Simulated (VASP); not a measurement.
Computed with PBEsol GGA, VASP's PBE PAW potentials (set 64) (plane waves; VASP).

VASP ran on this input.

**KPOINTS**
```
Automatic mesh
0
Gamma
6 6 2
0 0 0
```

POSCAR:
```
SnS2
1
    3.6552231599    -0.0000000000     0.0000000000
   -1.8276115800     3.1655156406    -0.0000000000
    0.0000000000    -0.0000000000    12.3620706429
Sn S
2 4
Direct
  0.3333330000   0.6666670000   0.6250048656
  0.6666670000   0.3333330000   0.1250048656
  0.6666670000   0.3333330000   0.7438709379
  0.3333330000   0.6666670000   0.2438709379
  0.0000000000   1.0000000000   0.0061241965
  1.0000000000   1.0000000000   0.5061241965
```

INCAR:
```
! general
SYSTEM =SnS2
PREC   =Accurate
ENCUT  =400   ! plane-wave cut-off (eV)
LREAL  =.FALSE.
LASPH  =.TRUE.   ! aspherical one-centre terms

! electronic loop
EDIFF  =1E-6   ! SCF stop (eV)
NELM   =100
ALGO   =Normal
LMAXMIX=4

! smearing
ISMEAR =0
SIGMA  =0.05   ! width (eV)

! functional
GGA    =PS

! ions
IBRION =2   ! conjugate gradients
NSW    =60   ! most ionic steps
ISIF   =3   ! ions, shape and volume
EDIFFG =-0.02

! output
LWAVE  =.FALSE.
LCHARG =.FALSE.
```

POTCAR, in this order: Sn_d S (PBE.64 set). Program: vasp_std.

The run wrote:

**OSZICAR**
```
...
DAV:   3    -0.285279217919E+02    0.33635E-03   -0.10815E-03  1235   0.393E-01    0.317E-02
DAV:   4    -0.285279192052E+02    0.25867E-05   -0.75864E-05  1052   0.643E-02    0.174E-02
DAV:   5    -0.285279173914E+02    0.18139E-05   -0.54770E-06  1036   0.294E-02    0.739E-03
DAV:   6    -0.285279181622E+02   -0.77085E-06   -0.15990E-06   680   0.111E-02
   2 F= -.28527918E+02 E0= -.28527918E+02  d E =-.305885E-03
       N       E                     dE             d eps       ncg     rms          rms(c)
DAV:   1    -0.285283765579E+02   -0.45917E-03   -0.12611E-02  1127   0.127E+00    0.120E-01
DAV:   2    -0.285280606217E+02    0.31594E-03   -0.85741E-04  1181   0.348E-01    0.548E-02
DAV:   3    -0.285279709909E+02    0.89631E-04   -0.28919E-04  1235   0.203E-01    0.163E-02
DAV:   4    -0.285279714092E+02   -0.41839E-06   -0.20591E-05  1038   0.339E-02    0.911E-03
DAV:   5    -0.285279715387E+02   -0.12948E-06   -0.10579E-06   658   0.154E-02
   3 F= -.28527972E+02 E0= -.28527972E+02  d E =-.359262E-03
       N       E                     dE             d eps       ncg     rms          rms(c)
DAV:   1    -0.285280001366E+02   -0.28727E-04   -0.27145E-02   896   0.676E-01    0.869E-02
DAV:   2    -0.285281411560E+02   -0.14102E-03   -0.16949E-03  1067   0.207E-01    0.267E-02
DAV:   3    -0.285281331469E+02    0.80092E-05   -0.39395E-05  1047   0.443E-02    0.200E-02
DAV:   4    -0.285281302551E+02    0.28917E-05   -0.13896E-05   946   0.212E-02    0.728E-03
DAV:   5    -0.285281300203E+02    0.23487E-06   -0.25492E-06   848   0.111E-02
   4 F= -.28528130E+02 E0= -.28528130E+02  d E =-.158482E-03
       N       E                     dE             d eps       ncg     rms          rms(c)
DAV:   1    -0.285281300270E+02    0.22813E-06   -0.10386E-04   812   0.428E-02    0.886E-03
DAV:   2    -0.285281303752E+02   -0.34818E-06   -0.66374E-06   986   0.131E-02
   5 F= -.28528130E+02 E0= -.28528130E+02  d E =-.158836E-03
       N       E                     dE             d eps       ncg     rms          rms(c)
DAV:   1    -0.285286093712E+02   -0.47934E-03   -0.23787E-02  1038   0.123E+00    0.125E-01
DAV:   2    -0.285283820252E+02    0.22735E-03   -0.15328E-03  1139   0.408E-01    0.618E-02
DAV:   3    -0.285282992055E+02    0.82820E-04   -0.13491E-04  1138   0.125E-01    0.361E-02
DAV:   4    -0.285282754734E+02    0.23732E-04   -0.60150E-05  1191   0.754E-02    0.106E-02
DAV:   5    -0.285282766867E+02   -0.12134E-05   -0.11452E-05   977   0.275E-02    0.617E-03
DAV:   6    -0.285282771557E+02   -0.46903E-06   -0.54486E-07   560   0.757E-03
   6 F= -.28528277E+02 E0= -.28528277E+02  d E =-.146781E-03
       N       E                     dE             d eps       ncg     rms          rms(c)
DAV:   1    -0.285316855239E+02   -0.34088E-02   -0.21482E-01  1038   0.371E+00    0.373E-01
DAV:   2    -0.285296389016E+02    0.20466E-02   -0.13843E-02  1132   0.121E+00    0.186E-01
DAV:   3    -0.285288905784E+02    0.74832E-03   -0.12352E-03  1154   0.376E-01    0.109E-01
DAV:   4    -0.285286674693E+02    0.22311E-03   -0.52676E-04  1184   0.224E-01    0.323E-02
DAV:   5    -0.285286718615E+02   -0.43922E-05   -0.10213E-04  1018   0.819E-02    0.193E-02
DAV:   6    -0.285286721461E+02   -0.28462E-06   -0.64294E-06  1006   0.233E-02
   7 F= -.28528672E+02 E0= -.28528672E+02  d E =-.541771E-03
       N       E                     dE             d eps       ncg     rms          rms(c)
DAV:   1    -0.285414771620E+02   -0.12805E-01   -0.86224E-01  1039   0.741E+00    0.743E-01
DAV:   2    -0.285331357084E+02    0.83415E-02   -0.55438E-02  1119   0.241E+00    0.372E-01
DAV:   3    -0.285301155961E+02    0.30201E-02   -0.50950E-03  1161   0.762E-01    0.215E-01
DAV:   4    -0.285292428891E+02    0.87271E-03   -0.20273E-03  1161   0.437E-01    0.666E-02
DAV:   5    -0.285292532857E+02   -0.10397E-04   -0.38130E-04  1031   0.160E-01    0.420E-02
DAV:   6    -0.285292485504E+02    0.47353E-05   -0.28846E-05  1258   0.523E-02    0.851E-03
DAV:   7    -0.285292503601E+02   -0.18097E-05   -0.60732E-06   973   0.288E-02    0.524E-03
DAV:   8    -0.285292505864E+02   -0.22635E-06   -0.54652E-07   560   0.531E-03
   8 F= -.28529251E+02 E0= -.28529251E+02  d E =-.112021E-02
       N       E                     dE             d eps       ncg     rms          rms(c)
DAV:   1    -0.285791951330E+02   -0.49945E-01   -0.34602E+00  1039   0.148E+01    0.149E+00
DAV:   2    -0.285450679573E+02    0.34127E-01   -0.22443E-01  1127   0.474E+00    0.739E-01
DAV:   3    -0.285327201195E+02    0.12348E-01   -0.20954E-02  1147   0.154E+00    0.418E-01
DAV:   4    -0.285294704375E+02    0.32497E-02   -0.78123E-03  1177   0.855E-01    0.146E-01
DAV:   5    -0.285294978939E+02   -0.27456E-04   -0.12524E-03  1008   0.293E-01    0.101E-01
DAV:   6    -0.285294480212E+02    0.49873E-04   -0.12802E-04  1272   0.133E-01    0.193E-02
DAV:   7    -0.285294526600E+02   -0.46387E-05   -0.30328E-05  1141   0.591E-02    0.151E-02
DAV:   8    -0.285294531496E+02   -0.48962E-06   -0.19656E-06   710   0.113E-02
   9 F= -.28529453E+02 E0= -.28529453E+02  d E =-.132277E-02
       N       E                     dE             d eps       ncg     rms          rms(c)
DAV:   1    -0.285320238994E+02   -0.25712E-02   -0.93072E-02  1055   0.281E+00    0.279E-01
DAV:   2    -0.285303625087E+02    0.16614E-02   -0.70397E-03  1148   0.969E-01    0.150E-01
DAV:   3    -0.285297955269E+02    0.56698E-03   -0.11039E-03  1174   0.366E-01    0.724E-02
DAV:   4    -0.285297083066E+02    0.87220E-04   -0.24307E-04  1269   0.133E-01    0.268E-02
DAV:   5    -0.285297080582E+02    0.24837E-06   -0.31719E-05  1085   0.458E-02    0.150E-02
DAV:   6    -0.285297087840E+02   -0.72581E-06   -0.30835E-06   825   0.197E-02
  10 F= -.28529709E+02 E0= -.28529709E+02  d E =-.255634E-03
       N       E                     dE             d eps       ncg     rms          rms(c)
DAV:   1    -0.285314422395E+02   -0.17342E-02   -0.65710E-02  1055   0.237E+00    0.234E-01
DAV:   2    -0.285302704300E+02    0.11718E-02   -0.49704E-03  1156   0.814E-01    0.127E-01
DAV:   3    -0.285298724457E+02    0.39798E-03   -0.76938E-04  1174   0.304E-01    0.621E-02
DAV:   4    -0.285298097926E+02    0.62653E-04   -0.17376E-04  1253   0.113E-01    0.223E-02
DAV:   5    -0.285298099814E+02   -0.18878E-06   -0.23698E-05  1030   0.402E-02    0.126E-02
DAV:   6    -0.285298107720E+02   -0.79062E-06   -0.20159E-06   753   0.171E-02
  11 F= -.28529811E+02 E0= -.28529811E+02  d E =-.357622E-03
       N       E                     dE             d eps       ncg     rms          rms(c)
DAV:   1    -0.285300415141E+02   -0.23153E-03   -0.88235E-03  1055   0.872E-01    0.854E-02
DAV:   2    -0.285298824694E+02    0.15904E-03   -0.66629E-04  1186   0.300E-01    0.469E-02
DAV:   3    -0.285298293517E+02    0.53118E-04   -0.10199E-04  1182   0.110E-01    0.231E-02
DAV:   4    -0.285298218156E+02    0.75361E-05   -0.23916E-05  1269   0.420E-02    0.807E-03
DAV:   5    -0.285298222055E+02   -0.38987E-06   -0.29777E-06   748   0.143E-02
  12 F= -.28529822E+02 E0= -.28529822E+02  d E =-.369056E-03
       N       E                     dE             d eps       ncg     rms          rms(c)
DAV:   1    -0.285302155209E+02   -0.39371E-03   -0.80975E-03  1077   0.830E-01    0.108E-01
DAV:   2    -0.285300272034E+02    0.18832E-03   -0.59739E-04  1084   0.281E-01    0.480E-02
DAV:   3    -0.285299722629E+02    0.54940E-04   -0.14423E-04  1222   0.114E-01    0.217E-02
DAV:   4    -0.285299629139E+02    0.93490E-05   -0.22777E-05  1242   0.462E-02    0.777E-03
DAV:   5    -0.285299614509E+02    0.14630E-05   -0.37913E-06   800   0.161E-02    0.325E-03
DAV:   6    -0.285299610079E+02    0.44298E-06   -0.81659E-07   504   0.824E-03
  13 F= -.28529961E+02 E0= -.28529961E+02  d E =-.138802E-03
```

OUTCAR:
```
------------------------ aborting loop because EDIFF is reached ----------------------------------------
  FORCE on cell =-STRESS in cart. coord.  units (eV):
  Direction    XX          YY          ZZ          XY          YZ          ZX
  --------------------------------------------------------------------------------------
  Total        0.0811566      0.0811566     -0.0478439     -0.0000000      0.0000000      0.0000000
  in kB        0.9337382      0.9337379     -0.5504629     -0.0000000      0.0000000      0.0000000
  external PRESSURE =       0.4390044 kB  Pullay stress =       0.0000000 kB
  volume of cell :      139.25
      direct lattice vectors                 reciprocal lattice vectors
     3.649508463  0.000000000  0.000000000     0.274009503  0.158199484  0.000000000
    -1.824754232  3.160566570  0.000000000    -0.000000000  0.316398968  0.000000000
     0.000000000 -0.000000000 12.072859295    -0.000000000 -0.000000000  0.082830420
  FREE ENERGIE OF THE ION-ELECTRON SYSTEM (eV)
  ---------------------------------------------------
  free  energy   TOTEN  =       -28.5299610079 eV

  energy  without entropy=      -28.5299610079  energy(sigma->0) =      -28.52996101

 reached required accuracy - stopping structural energy minimisation
```
(Selected blocks of OUTCAR.)

**CONTCAR**
```
SnS2
   1.00000000000000
     3.6495084629525896    0.0000000000000922    0.0000000000000000
    -1.8247542315261369    3.1605665701138719    0.0000000000000000
     0.0000000000000000   -0.0000000000000000   12.0728592947516447
  Sn              S
     2     4
Direct
     0.3333330000000032    0.6666669999999968    0.6250193477307276
     0.6666669999999968    0.3333330000000032    0.1250193477307274
     0.6666669999999968    0.3333330000000032    0.7471690450523653
     0.3333330000000032    0.6666669999999968    0.2471690450523653
     1.0000000000000000    0.0000000000000000    0.0028116072169002
     0.0000000000000000    0.0000000000000000    0.5028116072169001
```

Energy and stress use the plane-wave basis of the starting cell. Without a dispersion term in the relaxation, distances and binding between the weakly bound layers, chains or molecules are unreliable, and so is what depends on them.

The structure comes from a computed database's SnS2 entry (P6_3mc); how it stands against other phases isn't given here. This run relaxes it. Symmetry was kept, so distortions that lower it aren't found. The start is the result of an earlier pass.
